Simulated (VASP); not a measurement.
# Ba2SO (alpha-NaFeO2 type (invented)) (R-3m) in VASP: notebook, part 2 of 3

VASP 6.6.1.

## (3) Single point, PBE (strain zz of -0.005, then relaxed in part)

INCAR

```
SYSTEM = Ba2SO
  ALGO = Normal
  EDIFF = 1E-6
  ENCUT = 520
  GGA = PE
  ISIF = 2
  ISMEAR = 0
  LASPH = .True.
  LCHARG = .False.
  LREAL = .False.
  LWAVE = .False.
  NBANDS = 24
  NELM = 80
  PREC = Accurate
  SIGMA = 0.01
```

KPOINTS

```
k-points
0
Gamma
  6 6 6
  0 0 0
```

POSCAR

```
Ba2SO
1.0
    2.1083248227      1.2172417349      6.9530588890
   -2.1083248227      1.2172417349      6.9530588890
    0.0000000000     -2.4344839768      6.9530588003
O S Ba
1 1 2
Direct
    1.0000000000      0.0000000000      0.0000000000
    0.5000000000      0.5000000000      0.5000000000
    0.2605698175      0.2605698175      0.2605698175
    0.7394301825      0.7394301825      0.7394301825
```

Potentials or basis: VASP PAW PBE potentials, release 64 (O, S, Ba_sv).

On the command line:

```sh
$ cat potpaw_PBE.64/O/POTCAR potpaw_PBE.64/S/POTCAR potpaw_PBE.64/Ba_sv/POTCAR > POTCAR
$ mpirun -np 1 vasp_std > vasp.out
```

OUTCAR:

```text
SYSTEM = Ba2SO
   EDIFF = 1E-6
   ENCUT = 520
   GGA = PE
   ISIF = 2
   ISMEAR = 0
   LASPH = .True.
   LREAL = .False.
   NELM = 80
   PREC = Accurate

 ion  position               nearest neighbor table
   1  0.000  0.000  0.000-   4 2.87   3 2.87   4 2.87   4 2.87   3 2.87   3 2.87
   2  0.500  0.500  0.500-   3 3.12   3 3.12   4 3.12   4 3.12   3 3.12   4 3.12
   3  0.261  0.261  0.261-   1 2.87   1 2.87   1 2.87   2 3.12   2 3.12   2 3.12   4 3.89   4 3.89
                             4 3.89   4 4.61   4 4.61   4 4.61
   4  0.739  0.739  0.739-   1 2.87   1 2.87   1 2.87   2 3.12   2 3.12   2 3.12   3 3.89   3 3.89
                             3 3.89   3 4.61   3 4.61   3 4.61

  LATTYP: Found a trigonal (rhomboedric) cell.
 ALAT       =     7.3669355171
 COS(alpha) =     0.8361934352

  Lattice vectors:

 A1 = (   2.1083248227,   1.2172417349,   6.9530588890)
 A2 = (  -2.1083248227,   1.2172417349,   6.9530588890)
 A3 = (   0.0000000000,  -2.4344839768,   6.9530588003)

Analysis of symmetry for initial positions (statically):
=====================================================================
 Subroutine PRICEL returns:
 Original cell was already a primitive cell.

 Routine SETGRP: Setting up the symmetry group for a
 trigonal (rhombohedral) supercell.

 Subroutine GETGRP returns: Found 12 space group operations
 (whereof 12 operations were pure point group operations)
 out of a pool of 12 trial point group operations.

The static configuration has the point symmetry D_3d.

Analysis of symmetry for dynamics (positions and initial velocities):
=====================================================================
 Subroutine PRICEL returns:
 Original cell was already a primitive cell.

 Routine SETGRP: Setting up the symmetry group for a
 trigonal (rhombohedral) supercell.

 Subroutine GETGRP returns: Found 12 space group operations
 (whereof 12 operations were pure point group operations)
 out of a pool of 12 trial point group operations.

[... 117 lines left out ...]
   EMIN   =  10.00;   EMAX   =-10.00  energy-range for DOS
   EFERMI =   0.00;   METHOD = LEGACY
   ISMEAR =     0;   SIGMA  =   0.01  broadening in eV -4-tet -1-fermi 0-gaus
   EFERMI_NEDOS =   21; number of points for ismear=-14 and -15
   IALGO  =     38    algorithm
   IMIX   =      4    mixing-type and parameters
     AMIX     =   0.40;   BMIX     =  1.00
     AMIX_MAG =   1.60;   BMIX_MAG =  1.00
  volume/ion in A,a.u.               =      26.77       180.63
  Fermi-wavevector in a.u.,A,eV,Ry     =   1.094572  2.068441 16.300972  1.198088
  Thomas-Fermi vector in A             =   2.230879
   LORBIT       =      0    0 simple, 1 ext, 2 COOP (PROOUT), +10 PAW based schemes
   GGA     = PE    functional components
   LHFCALC =     F    Hartree Fock is set to
   AEXX    =    0.0000 exact exchange contribution
   IVDW    =     0    specifies the selected vdW correction
   LEPSILON=     F    determine dielectric tensor
   LRPA    =     F    only Hartree local field effects (RPA)
 non-spin polarized calculation
 Gauss-broadening in eV      SIGMA  =   0.01
  energy-cutoff  :      520.00
  volume of cell :      107.06
 maximum number of plane-waves:      2923
   NGX = 27   NGY = 27   NGZ = 27

 number of electron      31.9999998 magnetization

 Free energy of the ion-electron system (eV)
  ---------------------------------------------------
  ext. energy  EPLUGINS =         0.00000000
  ---------------------------------------------------
  free energy    TOTEN  =       -21.68471648 eV

  energy without entropy =      -21.68471648  energy(sigma->0) =      -21.68471648

 E-fermi :   1.7704     XC(G=0):  -9.0661

 val. band max:        1.7202120278   @ k =   0.0000   0.0000   0.0000
 cond. band min:       3.7214416280   @ k =   0.5000   0.5000   0.0000
 fundamental gap:      2.0012296002
 Fermi energy:         1.7703597796

 k-point     1 :       0.0000    0.0000    0.0000
  band No.  band energies     occupation
      1     -24.3977      2.00000
      2     -24.2543      2.00000
      3     -13.4367      2.00000
      4     -10.3582      2.00000
      5      -9.3394      2.00000
      6      -9.3394      2.00000
[... 637 lines left out ...]
     23       8.9991      0.00000
     24       9.0766      0.00000

 [... further k-points ...]
[... 5 lines left out ...]
  --------------------------------------------------------------------------------------
  -------------------------------------------------------------------------------------
  Total        0.7615436      0.7615436      0.9371684      0.0000000     -0.0000000     -0.0000000
  in kB       11.3962977     11.3962977     14.0244760      0.0000000     -0.0000001     -0.0000000
  external PRESSURE =      12.2723571 kB  Pullay stress =       0.0000000 kB

 VOLUME and BASIS-vectors are now :
 -----------------------------------------------------------------------------
  energy-cutoff  :      520.00
  volume of cell :      107.06
      direct lattice vectors                 reciprocal lattice vectors
     2.108324823  1.217241735  6.953058889     0.237155108  0.136921564  0.047940534
    -2.108324823  1.217241735  6.953058889    -0.237155108  0.136921564  0.047940534
     0.000000000 -2.434483977  6.953058800     0.000000000 -0.273843131  0.047940524

 POSITION                                       TOTAL-FORCE (eV/Angst)
 -----------------------------------------------------------------------------------
      0.00000      0.00000      0.00000         0.000000      0.000000     -0.000000
      0.00000     -0.00000     10.42959        -0.000000      0.000000     -0.000000
      0.00000     -0.00000      5.43527         0.000000      0.000000     -0.025911
      0.00000     -0.00000     15.42390         0.000000     -0.000000      0.025911
 -----------------------------------------------------------------------------------
    total drift:                                0.000000      0.000000     -0.000000

  FREE ENERGIE OF THE ION-ELECTRON SYSTEM (eV)
  ---------------------------------------------------
  free  energy   TOTEN  =       -21.6847164846 eV

  energy  without entropy=      -21.6847164846  energy(sigma->0) =      -21.68471648
```

stdout:

```text
POSCAR found type information on POSCAR O S Ba
 POSCAR found :  3 types and       4 ions
 scaLAPACK will be used
 LDA part: xc-table for (Slater+PW92), standard interpolation
 POSCAR, INCAR and KPOINTS ok, starting setup
 FFT: planning ... GRIDC
 FFT: planning ... GRID_SOFT
 FFT: planning ... GRID
 WAVECAR not read
 entering main loop
```

Run time: 4 min. Hardware: 1 thread of Intel Xeon Platinum 8259CL at 2.50GHz (Skylake/Cascade Lake), shared host; peak memory 0.43 GiB.

Results:

| Quantity | Value |
| --- | --- |
| Free energy | -21.6847 eV |
| Pressure | 1.2 GPa |
| Largest force | 0.026 eV/Å |
| Band gap on the k mesh | 2.00 eV (least direct gap 2.10 eV) |

Forces on the atoms (eV/Å):
```
O    0.000  0.000  0.000
S    0.000  0.000  0.000
Ba   0.000  0.000 -0.026
Ba   0.000  0.000  0.026
```

Levels at points of the mesh, in eV from the valence-band top:
```tsv
k point	band 12	band 13	band 14	band 15	band 16	band 17	band 18	band 19	band 20	band 21
(0.00, 0.00, 0.00)	-1.25	-1.25	-0.20	0.00	0.00	3.37	4.11	4.11	4.16	4.82
(0.50, 0.00, 0.00)	-1.03	-0.99	-0.83	-0.60	-0.51	3.24	3.48	5.25	6.15	6.56
(0.50, 0.50, 0.00)	-1.29	-1.21	-0.31	-0.21	-0.10	2.00	5.09	5.68	6.43	6.49
(0.50, 0.50, 0.50)	-1.16	-1.02	-1.02	-0.37	-0.37	3.42	4.85	4.85	5.10	5.24
```

Caveat: the cell differs from its parent crystal (strain zz of -0.005, then relaxed in part); spin-orbit coupling is left out, which moves the levels of the heavy elements. A k mesh can miss the band edges.

(Part 2 of 3 ends here.)
